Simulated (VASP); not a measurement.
Given:

```
CELL_PARAMETERS angstrom
      0.00000     2.71405     2.71405
      2.71405     0.00000     2.71405
      2.71405     2.71405     0.00000
ATOMIC_POSITIONS crystal
  Ge 0.00000 0.00000 0.00000
  Ge 0.25000 0.25000 0.25000
```

These are LDA (Ceperley-Alder, Perdew-Zunger), VASP's LDA PAW potentials (set 64) (plane waves; VASP 6.6.1) values and carry that method's errors. Numerical set-up: 500 eV cut-off, 8×8×8 Γ-centred mesh, Gaussian smearing of 0.050 eV, potentials Ge_d.

Energy and stress use the plane-wave basis of the starting cell.

The ions, cell shape and volume at an external pressure of 20.0 GPa are relaxed. Which structure does the run end with?

```
CELL_PARAMETERS angstrom
      0.00000     2.65038     2.65038
      2.65038     0.00000     2.65038
      2.65038     2.65038     0.00000
ATOMIC_POSITIONS crystal
  Ge 0.00000 0.00000 0.00000
  Ge 0.25000 0.25000 0.25000
```
Space group Fd-3m (227), at a tolerance of 0.03 Å.

How do energy and volume change from the first to the last step?

The energy (σ→0) changes by +123.9 meV/atom and the volume by -6.9 %, in 3 ionic steps.

The compound is Ge in the diamond structure. This run relaxes it under an external pressure of 20 GPa, from a cell already compressed to about 9.9 GPa. Real germanium has left the diamond structure for the metallic β-tin phase at 20 GPa, so the result is a metastable structure. Symmetry was kept, so distortions that lower it aren't found.
